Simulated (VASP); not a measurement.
CaC$_{6}$ (sg166): the formation energy from VASP (plane waves, PAW) at several levels of theory. The references are the elements' solids at the same level; no temperature or zero-point terms are added.  Without a dispersion term in the relaxation, distances and binding between the weakly bound layers, chains or molecules are unreliable, and so is what depends on them.

```tsv
level	formation energy (eV/atom)
PBE	-0.028
PBEsol	-0.086
```

The cell of the PBE run:

CaC6 is taken in the trigonal space group R-3m, hexagonal axes (No. 166), Pearson symbol hR7. Conventional cell: a = b = 4.344 Å, c = 13.579 Å, α = β = 90.00°, γ = 120.00°. Ca on 3a sees 12 C at 2.687 Å. C on 18g is coordinated by 3 C at 1.447 Å and 2 Ca at 2.687 Å. (Neighbours: up to the widest gap in distance over summed covalent radii, below 1.35, at either atom; cation-cation and far metal-metal contacts left out.)
(The calculation used a cell of 7 atoms; values per cell refer to that cell.)

Only levels that ran to the end are used. Left out are those held back, those with too coarse a band path, GW runs whose mesh misses a band edge, hybrids' fits of cells that aren't cubic and levels without matching references; a question may draw on a part of the rest.
